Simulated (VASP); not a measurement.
Method: PBEsol GGA, VASP's PBE PAW potentials (set 64) (plane waves; VASP).

The input files of a VASP run:

**KPOINTS**
```
Automatic mesh
0
Gamma
8 8 5
0 0 0
```

**INCAR**
```
! general
SYSTEM =ZnO
PREC   =Accurate
ENCUT  =620
LREAL  =.False.
LASPH  =.True.

! electronic loop
EDIFF  =1E-6
NELM   =100
ALGO   =Normal
LMAXMIX=4

! smearing
ISMEAR =0
SIGMA  =0.05

! functional
GGA    =PS

! ions
IBRION =2
NSW    =40
ISIF   =3
EDIFFG =-0.02
PSTRESS=200

! output
LWAVE  =.False.
LCHARG =.False.
```

**POSCAR**
```
ZnO
1.0
  3.1195208319   0.0000000000   0.0000000000
 -1.5597604160   2.7015847219   0.0000000000
  0.0000000000   0.0000000000   5.0477932489
Zn O
2 2
Cartesian
 -0.0000015598   1.8010573818   5.0401920330
  1.5597619757   0.9005273401   2.5162954085
 -0.0000015598   1.8010573818   1.9005236843
  1.5597619757   0.9005273401   4.4244203087
```

POTCAR, in this order: Zn O (PBE.64 set). Program: vasp_std.

Estimate the energy per atom (σ→0), without the pV term.

* **energy per atom (σ→0)**: -4.783 eV/atom

**OSZICAR**
```
...
DAV:   8    -0.191799212866E+02   -0.45703E-02   -0.62663E-01  1992   0.824E+00    0.165E+00
DAV:   9    -0.191315025404E+02    0.48419E-01   -0.13992E-01  2148   0.712E+00    0.313E-01
DAV:  10    -0.191340850147E+02   -0.25825E-02   -0.44578E-02  1356   0.169E+00    0.154E-01
DAV:  11    -0.191338532381E+02    0.23178E-03   -0.18756E-03  1904   0.814E-01    0.378E-02
DAV:  12    -0.191338843145E+02   -0.31076E-04   -0.27295E-04  1550   0.308E-01    0.159E-02
DAV:  13    -0.191338853583E+02   -0.10437E-05   -0.17185E-05  1570   0.100E-01    0.654E-03
DAV:  14    -0.191338857821E+02   -0.42383E-06   -0.31309E-06  1254   0.205E-02
   1 F= -.13823483E+02 E0= -.13823483E+02  d E =-.138235E+02
```

The structure was generated: ZnO was put into the wurtzite type (P6_3mc), its known phase at ambient pressure; at the pressure set here the rocksalt type is the stable one, so this cell is metastable. It was relaxed first under an external pressure of 20 GPa. With PSTRESS set, F and E0 in the last line of OSZICAR include the pV term, so they are enthalpies of the cell; the energy per atom above leaves that term out.
